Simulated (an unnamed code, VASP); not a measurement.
**SbP in VASP and in the unnamed code**

```
P Sb
1.0
     3.70148    0.00000    0.00000
    -1.85074    3.20558    0.00000
     0.00000    0.00000   28.00000
P Sb
1 1
Direct
  0.33333 0.66667 0.52570
  0.66667 0.33333 0.47430
```

The cell was built by a generator and needn't be a form met in nature.

Alike in both runs: functional PBE; dispersion D3(BJ); k mesh 6 × 6 × 1; occupations gaussian, width 0.1 eV; no spin polarisation.

The unnamed code relaxed the structure, and its values are those at the end. VASP's run is a single point on that final structure, the one shown.

|  | VASP | unnamed code |
| --- | --- | --- |
| version | VASP 6.6.1 | unnamed code |
| potentials or method | VASP PAW PBE potentials, release 64 (P, Sb) | scalar-relativistic, plane waves, PAW |
| plane-wave cutoff (eV) | 520 | 420 |
| valence electrons in the cell | 10 | 20 |

|  | VASP | unnamed code | unnamed code less VASP |
| --- | --- | --- | --- |
| gap on the k mesh at the Fermi level (eV) | 1.69 | 1.68 | -0.009 |
| least direct gap on the mesh (eV) | 2.20 | 2.21 | +0.012 |
| rms of the force components (eV/Å) | 0.030 | 0.000 | -0.0292 |

The two sets of potentials don't hold the same shells in valence.

Caveats: spin-orbit coupling is left out, which moves the levels of the heavy elements. Expect the measured gap to be larger: semilocal functionals such as PBE lack the derivative discontinuity.
